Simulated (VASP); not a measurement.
The cell holds one Al (fcc) (211) slab, with vacuum along c, ions free to move until forces fall under 0.03 eV/Å, no reconstruction beyond this cell, dipole correction on.

Data:

```
CELL_PARAMETERS angstrom
      6.99015     0.00000     0.00000
      0.00000     2.85372     0.00000
      0.00000     0.00000    24.83285
ATOMIC_POSITIONS crystal
  Al 0.67067 0.25000 0.31759
  Al 0.99496 0.75000 0.35111
  Al 0.33297 0.25000 0.37916
  Al 0.66492 0.75000 0.41742
  Al 0.99783 0.25000 0.44994
  Al 0.33370 0.75000 0.48207
  Al 0.66630 0.25000 0.51793
  Al 0.00217 0.75000 0.55006
  Al 0.33508 0.25000 0.58258
  Al 0.66703 0.75000 0.62084
  Al 0.00504 0.25000 0.64889
  Al 0.32933 0.75000 0.68241
```

Computed with PBE GGA, VASP's PBE PAW potentials (set 64) (plane waves; VASP). Run with 400 eV cut-off, 4×10×1 Γ-centred mesh, first-order Methfessel-Paxton smearing of 0.10 eV, potentials Al.

```json
{
 "surface_energy": "0.93 J/m²",
 "work_function": "4.18 eV",
 "band gap (on the k-mesh)": "none (metal, semimetal or under 0.01 eV)"
}
```

The cell is a thin slab with vacuum, built from Al (fcc): (211) face.
